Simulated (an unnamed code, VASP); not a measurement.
# Cross-check of NiF2 (1T-NiF2 bilayer, AB) between VASP and the unnamed code, part 2 of 2

Aim: how closely do two programs agree when they are given the same cell, functional and k mesh? Of the first pair: The structure shown is the start of the unnamed-code relaxation below; VASP solves that cell, so the two are compared at the walk's first step.

VASP 6.6.1 and the unnamed code.

So far: Set-up; the unnamed code: relaxation, PBE with D3(BJ).

**3. VASP: single point, PBE with D3(BJ), start cell, pair 1**

Level of this step: PBE with D3(BJ), spin-polarised from an antiferromagnetic start; plane waves and PAW (F, Ni) (VASP).

The same cell, functional, mesh and smearing now go to VASP, with its own data sets.

Lines of VASP's logs that name or quote its potential files are left out.

INCAR reads:

```
SYSTEM = NiF2
PREC = Accurate
ENCUT = 520
EDIFF = 1E-06
NELM = 200
ISMEAR = -1
SIGMA = 0.05
LREAL = .FALSE.
ALGO = Normal
GGA = PE
IVDW = 12
NBANDS = 33
ISPIN = 2
MAGMOM = 0.15 0.14 -0.14 -0.15 1.65 -1.65
LASPH = .TRUE.
LMAXMIX = 4
LORBIT = 11
LWAVE = .FALSE.
LCHARG = .FALSE.
ISIF = 2
LDIPOL = .TRUE.
IDIPOL = 3
DIPOL = 0.5 0.5 0.331
LVHAR = .TRUE.
GGA_COMPAT = .FALSE.
NELMDL = -8
KPAR = 2
```

POSCAR reads:

```
NiF2
1.0
    2.4647480000      0.0000000000      0.0000000000
   -1.2323740000      2.1345340000      0.0000000000
    0.0000000000      0.0000000000     37.5936350000
F Ni
4 2
Direct
    0.6666668228      0.3333334114      0.2394022286
    0.3333334895      0.6666667447      0.2952204143
    0.0000001561      0.0000000781      0.3670410829
    0.6666668228      0.3333334114      0.4228592686
    0.0000001561      0.0000000781      0.2673113148
    0.3333334895      0.6666667447      0.3949501824
```

KPOINTS reads:

```
Automatic mesh
0
Gamma
15 15 1
0 0 0
```

Potentials, in the order of the species: F and Ni (PBE family, release 64).

Launch:

```sh
$ mpirun -np 2 vasp_std
```

Numbers of over 12 decimals in the logs are rounded to 6 here.

Log:

```text
[banner, memory and clock lines left out]
running    2 mpi-ranks, on    1 nodes
 distrk:  each k-point on    1 cores,    2 groups
 distr:  one band on    1 cores,    1 groups

 POSCAR found type information on POSCAR F Ni
 POSCAR found :  2 types and       6 ions
 LDA part: xc-table for (Slater+PW92), standard interpolation
 POSCAR, INCAR and KPOINTS ok, starting setup
 FFT: planning ... GRIDC
 FFT: planning ... GRID_SOFT
 FFT: planning ... GRID
 WAVECAR not read
 entering main loop
       N       E                     dE             d eps       ncg     rms          rms(c)
DAV:   1     0.556347620843E+03    0.55635E+03   -0.21881E+04  3628   0.133E+03
DAV:   2     0.611544673366E+02   -0.49519E+03   -0.45712E+03  4235   0.363E+02
DAV:   3    -0.202824938368E+02   -0.81437E+02   -0.79803E+02  4137   0.178E+02
DAV:   4    -0.225059202483E+02   -0.22234E+01   -0.22085E+01  4329   0.343E+01
DAV:   5    -0.225562735727E+02   -0.50353E-01   -0.50299E-01  4225   0.496E+00
DAV:   6    -0.225582098111E+02   -0.19362E-02   -0.19361E-02  4521   0.940E-01
DAV:   7    -0.225582972909E+02   -0.87480E-04   -0.87480E-04  4945   0.180E-01
DAV:   8    -0.225582997951E+02   -0.25042E-05   -0.25041E-05  4045   0.240E-02    0.496E+01
DAV:   9    -0.195295505550E+02    0.30287E+01   -0.19437E+01  5373   0.652E+01    0.373E+01
DAV:  10    -0.188932298028E+02    0.63632E+00   -0.47541E+00  5053   0.389E+01    0.133E+01
DAV:  11    -0.197157286169E+02   -0.82250E+00   -0.59800E-01  4677   0.161E+01    0.596E+00
DAV:  12    -0.199074358757E+02   -0.19171E+00   -0.21433E-01  5138   0.103E+01    0.125E+00
DAV:  13    -0.199293311056E+02   -0.21895E-01   -0.42348E-02  4938   0.192E+00    0.420E-01
DAV:  14    -0.199366862682E+02   -0.73552E-02   -0.31988E-03  4520   0.581E-01    0.149E-01
[...]
DAV:  22    -0.199469958285E+02   -0.45738E-03   -0.52904E-06  3871   0.856E-03    0.249E-03
DAV:  23    -0.199471297385E+02   -0.13391E-03   -0.36586E-07  3272   0.341E-03    0.182E-03
DAV:  24    -0.199473832126E+02   -0.25347E-03   -0.64965E-07  3218   0.494E-03    0.120E-03
DAV:  25    -0.199475052070E+02   -0.12199E-03   -0.24599E-07  3080   0.331E-03    0.665E-04
DAV:  26    -0.199475451747E+02   -0.39968E-04   -0.92474E-08  2952   0.169E-03    0.317E-04
DAV:  27    -0.199475503845E+02   -0.52099E-05   -0.15698E-08  2986   0.861E-04    0.181E-04
DAV:  28    -0.199475514960E+02   -0.11114E-05   -0.36786E-09  2952   0.564E-04    0.927E-05
DAV:  29    -0.199475521759E+02   -0.67996E-06   -0.24289E-09  2678   0.312E-04
   1 F= -.20776965E+02 E0= -.20776965E+02  d E =-.909178E-08  mag=    -0.0000
```

From OUTCAR (step 3):

```text
ion  position               nearest neighbor table
   1  0.667  0.333  0.239-   5 1.77   5 1.77   5 1.77
   2  0.333  0.667  0.295-   5 1.77   5 1.77   5 1.77
   3  0.000  0.000  0.367-   6 1.77   6 1.77   6 1.77
   4  0.667  0.333  0.423-   6 1.77   6 1.77   6 1.77
   5  0.000  0.000  0.267-   1 1.77   1 1.77   1 1.77   2 1.77   2 1.77   2 1.77
   6  0.333  0.667  0.395-   4 1.77   4 1.77   4 1.77   3 1.77   3 1.77   3 1.77

  LATTYP: Found a hexagonal cell.
 ALAT       =     2.4647480000
 C/A-ratio  =    15.2525268303

 Subroutine GETGRP returns: Found 12 space group operations
 (whereof  6 operations were pure point group operations)

The static configuration has the point symmetry C_3v.
 The point group associated with its full space group is D_3d.

 Found     27 irreducible k-points:

   k-points           NKPTS =     27   k-points in BZ     NKDIM =     27   number of bands    NBANDS=     33

   dimension x,y,z NGX =    18 NGY =   18 NGZ =  280
   dimension x,y,z NGXF=    36 NGYF=   36 NGZF=  560

   ENCUT  =  520.0 eV  38.22 Ry    6.18 a.u.   4.58  4.58 69.90*2*pi/ulx,y,z

   NELECT =      48.0000    total number of electrons

 k-points in reciprocal lattice and weights: Automatic mesh
   0.00000000  0.00000000  0.00000000       0.004
   0.06666667 -0.00000000  0.00000000       0.027
   0.13333333  0.00000000  0.00000000       0.027
   0.20000000  0.00000000  0.00000000       0.027
   0.26666667  0.00000000  0.00000000       0.027
   0.33333333 -0.00000000  0.00000000       0.027
   0.40000000  0.00000000  0.00000000       0.027
   0.46666667  0.00000000  0.00000000       0.027
   0.06666667  0.06666667  0.00000000       0.027
[...]
0.33333333  0.26666667  0.00000000       0.053
   0.33333333  0.33333333  0.00000000       0.009

 dipolmoment           0.000000      0.000000      0.000001 electrons x Angstroem

 average (electrostatic) potential at core
       1 -84.1196       2 -84.1229       3 -84.1229       4 -84.1196       5 -94.7094
       6 -94.7094

 E-fermi :  -1.8052

 spin component 1
 k-point     1 :       0.0000    0.0000    0.0000
  band No.  band energies     occupation
    ...
     20      -4.2937      1.00000
     21      -4.2937      1.00000
     22      -3.8467      1.00000
     23      -2.9921      1.00000
     24      -2.9921      1.00000
     25      -0.6797      0.00000
     26      -0.6797      0.00000
     27       2.0951      0.00000
     28       2.3929      0.00000
     29       3.0639      0.00000
    ...

 k-point     2 :       0.0667   -0.0000    0.0000
  band No.  band energies     occupation
    ...
     20      -4.2855      1.00000
     21      -4.2092      1.00000
     22      -3.8148      1.00000
     23      -3.0919      1.00000
     24      -3.0053      1.00000
     25      -0.7543      0.00000
     26      -0.6713      0.00000
     27       2.3059      0.00000
     28       2.5749      0.00000
     29       3.2188      0.00000
    ...

 k-point     3 :       0.1333    0.0000    0.0000
  band No.  band energies     occupation
    ...
     20      -4.3408      1.00000
     21      -4.0013      1.00000
     22      -3.6958      1.00000
     23      -3.3061      1.00000
     24      -3.0332      1.00000
     25      -0.8926      0.00000
     26      -0.6427      0.00000
     27       2.8752      0.00000
     28       3.0823      0.00000
     29       3.6743      0.00000
    ...

 k-point     4 :       0.2000    0.0000    0.0000
  band No.  band energies     occupation
    ...
     20      -4.3752      1.00000
     21      -3.7517      1.00000
     22      -3.5342      1.00000
     23      -3.4251      1.00000
     24      -3.0462      1.00000
     25      -0.9339      0.00000
     26      -0.5890      0.00000
     27       3.6948      0.00000
     28       3.8534      0.00000
     29       4.4181      0.00000
    ...

 k-point     5 :       0.2667    0.0000    0.0000
  band No.  band energies     occupation
    ...
     20      -4.1943      1.00000
     21      -3.5156      1.00000
     22      -3.4067      1.00000
     23      -3.2751      1.00000
     24      -3.0142      1.00000
     25      -0.7994      0.00000
     26      -0.5134      0.00000
     27       4.7101      0.00000
     28       4.8530      0.00000
     29       5.4423      0.00000
    ...

 k-point     6 :       0.3333   -0.0000    0.0000
  band No.  band energies     occupation
    ...
     20      -4.0318      1.00000
     21      -3.3180      1.00000
     22      -3.1615      1.00000
     23      -3.0719      1.00000
     24      -2.9364      1.00000
     25      -0.5400      0.00000
     26      -0.4307      0.00000
     27       5.8405      0.00000
     28       6.0258      0.00000
     29       6.6032      0.00000
    ...

 Edisp (eV)   -0.82941

  Total      42.82026    42.82025    29.52200    -0.00000     0.00000     0.00000
  in kB     346.87261   346.87249   239.14786    -0.00000     0.00000     0.00000
  external pressure =      310.96 kB  Pullay stress =        0.00 kB

  energy-cutoff  :      520.00
  volume of cell :      197.78
      direct lattice vectors                 reciprocal lattice vectors
     2.464748000  0.000000000  0.000000000     0.405720991  0.234243165  0.000000000
    -1.232374000  2.134534000  0.000000000     0.000000000  0.468486330  0.000000000
     0.000000000  0.000000000 37.593635000     0.000000000  0.000000000  0.026600248

 POSITION                                       TOTAL-FORCE (eV/Angst)
 -----------------------------------------------------------------------------------
      1.23237      0.71151      9.00000         0.000000      0.000000     -7.118322
      0.00000      1.42302     11.09841         0.000000      0.000000      7.077593
      0.00000      0.00000     13.79841         0.000000      0.000000     -7.077593
      1.23237      0.71151     15.89682        -0.000000      0.000000      7.118322
      0.00000      0.00000     10.04920         0.000000      0.000000      0.052687
      0.00000      1.42302     14.84761         0.000000     -0.000000     -0.052687
 -----------------------------------------------------------------------------------
    total drift:                               -0.001831     -0.001057     -0.000305

  FREE ENERGIE OF THE ION-ELECTRON SYSTEM (eV)
  ---------------------------------------------------
  free  energy   TOTEN  =       -20.7769648256 eV

  energy  without entropy=      -20.7769648165  energy(sigma->0) =      -20.77696482

 vacuum level on the upper side and lower side of the slab         3.103         3.103

 total charge
# of ion       s       p       d       tot
------------------------------------------
    1        1.752   4.464   0.000   6.216
    2        1.752   4.466   0.000   6.218
    3        1.752   4.466   0.000   6.218
    4        1.752   4.464   0.000   6.216
    5        0.513   0.895   8.718  10.125
    6        0.513   0.895   8.718  10.125
--------------------------------------------------
tot          8.034  19.649  17.435  45.118

 magnetization (x)
# of ion       s       p       d       tot
------------------------------------------
    1        0.012   0.172   0.000   0.184
    2        0.012   0.172   0.000   0.184
    3       -0.012  -0.172   0.000  -0.184
    4       -0.012  -0.172   0.000  -0.184
    5       -0.004  -0.008   1.563   1.551
    6        0.004   0.008  -1.563  -1.551
--------------------------------------------------
tot          0.000   0.000   0.000   0.000

[... 6 further parts left out ...]
```

The magnetic state follows from one typed start and may not be the lowest.

**4. Differences**

Known differences besides the potentials themselves: VASP starts from the moments at which the unnamed code ended; the unnamed code cuts the interaction across the vacuum, VASP repeats the sheet with a dipole correction (LDIPOL); the data sets hold 64 valence electrons in the unnamed code (on its PAW soft_1 files) and 48 in VASP; the cutoff is 420 eV in the unnamed code and 520 eV in VASP. Total energies have different zeros and are not compared.

Forces (eV/Å; atoms numbered as in POSCAR):

| atom | unnamed code x, y, z | VASP x, y, z |
| --- | --- | --- |
| F1 | 0.000, 0.000, -6.943 | 0.000, 0.000, -7.118 |
| F2 | 0.000, 0.000, 6.902 | 0.000, 0.000, 7.078 |
| F3 | 0.000, 0.000, -6.902 | 0.000, 0.000, -7.078 |
| F4 | 0.000, 0.000, 6.943 | 0.000, 0.000, 7.118 |
| Ni5 | 0.000, 0.000, 0.053 | 0.000, 0.000, 0.053 |
| Ni6 | 0.000, 0.000, -0.053 | 0.000, 0.000, -0.053 |

The forces differ by 83 meV/Å r.m.s., which is 2.5 % of the r.m.s. force of 3.346 eV/Å (both taken over all components). Moments aren't recorded for both runs of this pair, so they may hold unlike magnetic states. Where the cell holds vacuum, a pressure given here is an average over it and none of the material.

**5. The unnamed code: relaxation, PBE with D3(BJ)**

This run makes the geometry at which the two programs are then compared.

The structure compared here is the end of the unnamed-code relaxation.

This is the run of step 2 again, met here at its other cell.

**6. VASP: single point, PBE with D3(BJ), relaxed cell, pair 2**

The same cell, functional, mesh and smearing now go to VASP, with its own data sets.

INCAR is that of step 3.

POSCAR reads:

```
NiF2
1.0
    3.0893503370      0.0000000000      0.0000000000
   -1.5446751685      2.6754558730      0.0000000000
    0.0000000000      0.0000000000     37.5936347897
F Ni
4 2
Direct
    0.6666666666      0.3333333333      0.2464085791
    0.3333333333      0.6666666666      0.2986137795
    0.9999999999      1.0000000000      0.3636477400
    0.6666666666      0.3333333333      0.4158529404
    0.9999999999      1.0000000000      0.2726048710
    0.3333333333      0.6666666666      0.3896566485
```

KPOINTS is that of step 3.

Launch:

```sh
$ mpirun -np 2 vasp_std
```

Log:

```text
[... set-up lines as in an earlier step ...]
 entering main loop
       N       E                     dE             d eps       ncg     rms          rms(c)
DAV:   1     0.493435391289E+03    0.49344E+03   -0.19695E+04  3628   0.121E+03
DAV:   2     0.565276908248E+02   -0.43691E+03   -0.40324E+03  4486   0.315E+02
DAV:   3    -0.293702757532E+02   -0.85898E+02   -0.84177E+02  4620   0.156E+02
DAV:   4    -0.319411990056E+02   -0.25709E+01   -0.25622E+01  4032   0.349E+01
[...]
DAV:  28    -0.280708130936E+02   -0.24964E-04   -0.26460E-08  2742   0.160E-03    0.247E-04
DAV:  29    -0.280708193831E+02   -0.62895E-05   -0.91241E-09  2844   0.101E-03    0.165E-04
DAV:  30    -0.280708202595E+02   -0.87637E-06   -0.22557E-09  2860   0.439E-04
   1 F= -.28641564E+02 E0= -.28641564E+02  d E =-.208726E-06  mag=     0.0000
```

From OUTCAR (step 6):

```text
 Edisp (eV)   -0.57074

  Total      -0.07027    -0.07027    -0.14855    -0.00000     0.00000     0.00000
  in kB      -0.36232    -0.36232    -0.76597    -0.00000     0.00000     0.00000
  external pressure =       -0.50 kB  Pullay stress =        0.00 kB

 POSITION                                       TOTAL-FORCE (eV/Angst)
 -----------------------------------------------------------------------------------
      1.54468      0.89182      9.26339        -0.000000      0.000000     -0.007901
     -0.00000      1.78364     11.22598        -0.000000     -0.000000      0.009438
      3.08935      0.00000     13.67084         0.000000      0.000000     -0.009438
      1.54468      0.89182     15.63342         0.000000     -0.000000      0.007901
      3.08935      0.00000     10.24821         0.000000      0.000000      0.000101
     -0.00000      1.78364     14.64861        -0.000000      0.000000     -0.000101
 -----------------------------------------------------------------------------------
    total drift:                                0.000001      0.000001      0.000160

  FREE ENERGIE OF THE ION-ELECTRON SYSTEM (eV)
  ---------------------------------------------------
  free  energy   TOTEN  =       -28.6415643965 eV

  energy  without entropy=      -28.6415641878  energy(sigma->0) =      -28.64156429

 magnetization (x)
# of ion       s       p       d       tot
------------------------------------------
    1        0.006   0.137   0.000   0.143
    2        0.006   0.136   0.000   0.142
    3       -0.006  -0.136   0.000  -0.142
    4       -0.006  -0.137   0.000  -0.143
    5        0.000   0.002   1.674   1.676
    6       -0.000  -0.002  -1.674  -1.676
--------------------------------------------------
tot          0.000   0.000   0.000   0.000

[... 1 part as in an earlier step ...]

[... 2 further parts left out ...]
[key lines of the parts left out:]
E-fermi :  -4.4910
```

**7. Differences**

What differs besides the data sets and the points named for the pairs above, as far as they apply: the data sets hold 64 valence electrons in the unnamed code (on its PAW soft_1 files) and 48 in VASP; site moments are counted in spheres of each program's own size. Total energies have different zeros and are not compared.

The two programs side by side:

| quantity | unnamed code | VASP | difference |
| --- | --- | --- | --- |
| moment on Ni6 (μB) | -1.65 | -1.68 | +0.03 |
| moment on Ni5 (μB) | 1.65 | 1.68 | -0.03 |
| moment on F1 (μB) | 0.15 | 0.14 | 0.00 |
| moment on F4 (μB) | -0.15 | -0.14 | 0.00 |
| moment on F3 (μB) | -0.14 | -0.14 | 0.00 |
| moment on F2 (μB) | 0.14 | 0.14 | 0.00 |

The largest component of a force difference here is 11 meV/Å. Where the cell holds vacuum, a pressure given here is an average over it and none of the material.

**8. Summary of results**

```yaml
r_m_s_force_difference_single_point_pbe_with_d3_bj_start_cell_pair_1: 2.5 % of the r.m.s. force
difference_in_moment_on_ni6_single_point_pbe_with_d3_bj_relaxed_cell_pair_2: 0.026 μB
```

What this shows: The r.m.s. force difference is 2.5 % of the r.m.s. force (single point, PBE with D3(BJ), start cell, pair 1), within the 3 % picked in this series as the mark of a large difference. The data sets hold unlike numbers of valence electrons (64 in the unnamed code and 48 in VASP), so part of the differences may come from the potentials. Such differences can come from data sets, numerical settings and the points named under the comparisons, not from the functional's error against experiment.

[Lines on the potential files, build, host, timing and source positions are cut from VASP's logs without a mark.]

[Logs are printed without paths, hosts, clocks, repeated set-up lines and the standing remarks that a program may print on its own settings, such as how far it seeks lower states.]

[Hosts, paths, dates, database ids (printed as entryN), source tags and the programs' standing remarks are cut or masked in the printed files.]

[VASP runs that did not converge can be left out without a line of their own.]
